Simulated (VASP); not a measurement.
# MgCdS2 (P1) in VASP: single point with r2SCAN

Aim: the single point of MgCdS2 with r2SCAN.

Program: VASP 6.6.1. These are calculated values, not measurements. Logs are shortened: lines on timing, memory, paths and dates and some standing lists are left out, and cuts for length are marked.

## Step 1: The cell of the first run

The typed cell holds 4 atoms: a = 6.542 Å, b = 6.542 Å, c = 6.542 Å, α = 33.53°, β = 33.53°, γ = 33.53°.

## Step 2: Single point, r2SCAN

POSCAR

```
MgCdS2
1.0
    1.8867760225      1.0893306445      6.1682546546
   -1.8867760225      1.0893306445      6.1682546546
    0.0000000000     -2.1786612889      6.1682546546
Mg Cd S
1 1 2
Direct
    0.9997815528     -0.0018524395     -0.0039915502
    0.4965198588      0.4987633684      0.5039413538
    0.2768928719      0.2519280645      0.2407335431
    0.7315443765      0.7538178204      0.7546448673
```

INCAR.step1

```
PREC = Accurate ; ENCUT = 750
ISMEAR = -1 ; SIGMA = 0.02
LREAL = False ; LASPH = True
NELM = 120 ; NBANDS = 29
GGA = PE ; ALGO = Normal
EDIFF = 1E-5 ; LWAVE = True
LCHARG = False ; GGA_COMPAT = False
```

INCAR.step2

```
PREC = Accurate ; ENCUT = 750
EDIFF = 1E-6 ; ISMEAR = -1
SIGMA = 0.02 ; LREAL = False
LASPH = True ; NELM = 120
ALGO = Normal ; ISIF = 2
LWAVE = False ; LCHARG = False
METAGGA = R2SCAN ; LMIXTAU = True
NBANDS = 29 ; ISTART = 1
GGA_COMPAT = False
```

KPOINTS

```
Automatic mesh
0
Gamma
  4 4 4
```

Potentials or basis: VASP PAW PBE potentials, release 64 (Mg_sv, Cd_sv_GW, S).

Launch:

```bash
cat potpaw_PBE.64/Mg_sv/POTCAR potpaw_PBE.64/Cd_sv_GW/POTCAR potpaw_PBE.64/S/POTCAR > POTCAR
cp INCAR.step1 INCAR
mpirun -np 1 vasp_std > vasp.out
cp INCAR.step2 INCAR
mpirun -np 1 vasp_std > vasp.out
```

OUTCAR:

```text
PREC = Accurate
   ENCUT = 750
   EDIFF = 1E-6
   ISMEAR = -1
   LREAL = False
   LASPH = True
   NELM = 120
   ISIF = 2
   METAGGA = R2SCAN
   ISTART = 1

 ion  position               nearest neighbor table
   1  1.000  0.998  0.996-   3 2.53
   2  0.497  0.499  0.504-   4 2.68   3 2.69   4 2.69
   3  0.277  0.252  0.241-   1 2.53   2 2.69
   4  0.732  0.754  0.755-   2 2.68   2 2.69

  LATTYP: Found a trigonal (rhomboedric) cell.
 ALAT       =     6.5417070017
 COS(alpha) =     0.8336248287

  Lattice vectors:

 A1 = (   1.8867760225,   1.0893306445,   6.1682546546)
 A2 = (  -1.8867760225,   1.0893306445,   6.1682546546)
 A3 = (   0.0000000000,  -2.1786612889,   6.1682546546)

Analysis of symmetry for initial positions (statically):
=====================================================================
 Subroutine PRICEL returns:
 Original cell was already a primitive cell.

 Routine SETGRP: Setting up the symmetry group for a
 trigonal (rhombohedral) supercell.

 Subroutine GETGRP returns: Found  1 space group operations
 (whereof  1 operations were pure point group operations)
 out of a pool of 12 trial point group operations.

The static configuration has the point symmetry C_1 .

Analysis of symmetry for dynamics (positions and initial velocities):
=====================================================================
 Subroutine PRICEL returns:
 Original cell was already a primitive cell.

 Routine SETGRP: Setting up the symmetry group for a
 trigonal (rhombohedral) supercell.

 Subroutine GETGRP returns: Found  1 space group operations
 (whereof  1 operations were pure point group operations)
 out of a pool of 12 trial point group operations.

The dynamic configuration has the point symmetry C_1 .

 Subroutine INISYM returns: Found  1 space group operations
 (whereof  1 operations are pure point group operations),
 and found     1 'primitive' translations

----------------------------------------------------------------------------------------

                                     Primitive cell

  volume of cell :      76.0665

  direct lattice vectors                    reciprocal lattice vectors
     1.886776023  1.089330644  6.168254655     0.265002308  0.152999154  0.054040138
    -1.886776023  1.089330644  6.168254655    -0.265002308  0.152999154  0.054040138
[... 88 lines left out ...]
   NELM   =    120;   NELMIN=  2; NELMDL=  0     # of ELM steps
   EDIFF  = 0.1E-05   stopping-criterion for ELM
   LREAL  =      F    real-space projection
   EDIFFG = 0.1E-04   stopping-criterion for IOM
   NSW    =      0    number of steps for IOM
   IBRION =     -1    ionic relax: 0-MD 1-quasi-New 2-CG
   NFREE  =      0    steps in history (QN), initial steepest desc. (CG)
   ISIF   =      2    stress and relaxation
   ISYM   =      2    0-nonsym 1-usesym 2-fastsym
   POTIM  = 0.5000    time-step for ionic-motion
   TEBEG  =    0.0;   TEEND  =   0.0 temperature during run
   PSTRESS=    0.0 pullay stress
   NELECT =      42.0000    total number of electrons
   NUPDOWN=      -1.0000    fix difference up-down
   EMIN   =  10.00;   EMAX   =-10.00  energy-range for DOS
   EFERMI =   0.00;   METHOD = LEGACY
   ISMEAR =    -1;   SIGMA  =   0.02  broadening in eV -4-tet -1-fermi 0-gaus
   EFERMI_NEDOS =   21; number of points for ismear=-14 and -15
   IALGO  =     38    algorithm
   IMIX   =      4    mixing-type and parameters
     AMIX     =   0.40;   BMIX     =  1.00
     AMIX_MAG =   1.60;   BMIX_MAG =  1.00
  volume/ion in A,a.u.               =      19.02       128.33
  Fermi-wavevector in a.u.,A,eV,Ry     =   1.343054  2.538004 24.542098  1.803793
  Thomas-Fermi vector in A             =   2.471158
   LORBIT       =      0    0 simple, 1 ext, 2 COOP (PROOUT), +10 PAW based schemes
   METAGGA = R2SCAN    functional components
   LHFCALC =     F    Hartree Fock is set to
   AEXX    =    0.0000 exact exchange contribution
   IVDW    =     0    specifies the selected vdW correction
   LEPSILON=     F    determine dielectric tensor
   LRPA    =     F    only Hartree local field effects (RPA)
 non-spin polarized calculation
  energy-cutoff  :      750.00
  volume of cell :       76.07
 maximum number of plane-waves:      3586
 NGX is ok and might be reduce to    60
   NGX = 29   NGY = 29   NGZ = 29

 number of electron      42.0000001 magnetization

 Free energy of the ion-electron system (eV)
  ---------------------------------------------------
  ext. energy  EPLUGINS =         0.00000000
  ---------------------------------------------------
  free energy    TOTEN  =       -45.00837123 eV

  energy without entropy =      -45.00837123  energy(sigma->0) =      -45.00837123

 E-fermi :   4.4983     XC(G=0): -10.7442

 val. band max:        4.0878760177   @ k =   0.5000   0.5000   0.5000
 cond. band min:       5.9478713479   @ k =   0.5000   0.5000   0.0000
 fundamental gap:      1.8599953302
 Fermi energy:         4.4982533843

 k-point     1 :       0.0000    0.0000    0.0000
  band No.  band energies     occupation
      1    -100.2744      2.00000
      2     -73.7781      2.00000
      3     -60.4526      2.00000
      4     -60.4400      2.00000
      5     -60.4345      2.00000
      6     -38.9024      2.00000
[... 757 lines left out ...]
     28      12.8713      0.00000
     29      14.4323      0.00000

 [... further k-points ...]

------------------------ aborting loop because EDIFF is reached ----------------------------------------

  FORCE on cell =-STRESS in cart. coord.  units (eV):
  Direction    XX          YY          ZZ          XY          YZ          ZX
  --------------------------------------------------------------------------------------
  -------------------------------------------------------------------------------------
  Total        0.1137113      0.0795423     -0.0972093      0.0196530      0.1501575      0.1598699
  in kB        2.3950831      1.6753878     -2.0475051      0.4139474      3.1627427      3.3673150
  external PRESSURE =       0.6743219 kB  Pullay stress =       0.0000000 kB

 VOLUME and BASIS-vectors are now :
 -----------------------------------------------------------------------------
  energy-cutoff  :      750.00
  volume of cell :       76.07
      direct lattice vectors                 reciprocal lattice vectors
     1.886776023  1.089330644  6.168254655     0.265002308  0.152999154  0.054040138
    -1.886776023  1.089330644  6.168254655    -0.265002308  0.152999154  0.054040138
     0.000000000 -2.178661289  6.168254655     0.000000000 -0.305998307  0.054040138

 POSITION                                       TOTAL-FORCE (eV/Angst)
 -----------------------------------------------------------------------------------
      0.00308      0.00644     18.46737         0.036527      0.036220      0.251587
     -0.00423     -0.01373      9.24760        -0.010349      0.047039     -0.053409
      0.04710      0.05158      4.74681        -0.117946     -0.129837     -0.246104
     -0.04202     -0.02606     13.81693         0.091768      0.046578      0.047926
 -----------------------------------------------------------------------------------
    total drift:                               -0.005625     -0.002347     -0.029462

  FREE ENERGIE OF THE ION-ELECTRON SYSTEM (eV)
  ---------------------------------------------------
  free  energy   TOTEN  =       -45.0083712283 eV

  energy  without entropy=      -45.0083712283  energy(sigma->0) =      -45.00837123
```

OUTCAR.step1:

```text
PREC = Accurate
   ENCUT = 750
   ISMEAR = -1
   LREAL = False
   LASPH = True
   NELM = 120
[... 996 lines left out ...]
     -0.00423     -0.01373      9.24760        -0.011615      0.044357     -0.056541
      0.04710      0.05158      4.74681        -0.101511     -0.113431     -0.180919
     -0.04202     -0.02606     13.81693         0.074029      0.032980     -0.021317
 -----------------------------------------------------------------------------------
    total drift:                                0.000202      0.000126     -0.002143

  FREE ENERGIE OF THE ION-ELECTRON SYSTEM (eV)
  ---------------------------------------------------
  free  energy   TOTEN  =       -14.3073783582 eV

  energy  without entropy=      -14.3073783582  energy(sigma->0) =      -14.30737836
```

OSZICAR.step1:

```text
N       E                     dE             d eps       ncg     rms          rms(c)
DAV:   1     0.751568373724E+03    0.75157E+03   -0.29322E+04  2296   0.217E+03
DAV:   2     0.725075211327E+02   -0.67906E+03   -0.63338E+03  2088   0.682E+02
DAV:   3    -0.894636076546E+01   -0.81454E+02   -0.79329E+02  3096   0.242E+02
DAV:   4    -0.153176436219E+02   -0.63713E+01   -0.63391E+01  3323   0.701E+01
DAV:   5    -0.154784868268E+02   -0.16084E+00   -0.16057E+00  3120   0.987E+00    0.168E+01
DAV:   6    -0.143633590633E+02    0.11151E+01   -0.21722E+00  3525   0.231E+01    0.131E+01
DAV:   7    -0.143205424203E+02    0.42817E-01   -0.98010E-01  2826   0.705E+00    0.596E+00
DAV:   8    -0.143083992868E+02    0.12143E-01   -0.11930E-01  2810   0.484E+00    0.974E-01
DAV:   9    -0.143072465048E+02    0.11528E-02   -0.14353E-02  2749   0.240E+00    0.191E-01
DAV:  10    -0.143073571526E+02   -0.11065E-03   -0.64421E-04  3146   0.230E-01    0.763E-02
DAV:  11    -0.143073830691E+02   -0.25916E-04   -0.84968E-05  2903   0.138E-01    0.833E-02
DAV:  12    -0.143073783582E+02    0.47109E-05   -0.39727E-05  2204   0.892E-02
   1 F= -.14307378E+02 E0= -.14307378E+02  d E =-.259166E-14
```

It took 32 min on 1 thread of Intel Xeon Platinum 8259CL at 2.50GHz (Skylake/Cascade Lake), shared host; peak memory 0.66 GiB.

What came out:

```
Free energy            : -45.0084 eV
Pressure               : 0.1 GPa
Largest force          : 0.302 eV/Å
Band gap on the k mesh : 1.86 eV (least direct gap 2.14 eV)
```

Forces on the atoms (eV/Å):
```
Mg   0.037  0.036  0.252
Cd  -0.010  0.047 -0.053
S   -0.118 -0.130 -0.246
S    0.092  0.047  0.048
```

Stress tensor (GPa, compression positive):
```
 0.24  0.04  0.34
 0.04  0.17  0.32
 0.34  0.32 -0.20
```

Caveat: the k points lie up to 0.49 Å⁻¹ apart; the atoms stand as in a frame of molecular dynamics; the PAW data sets were made with another functional, which shifts forces and pressure a little.
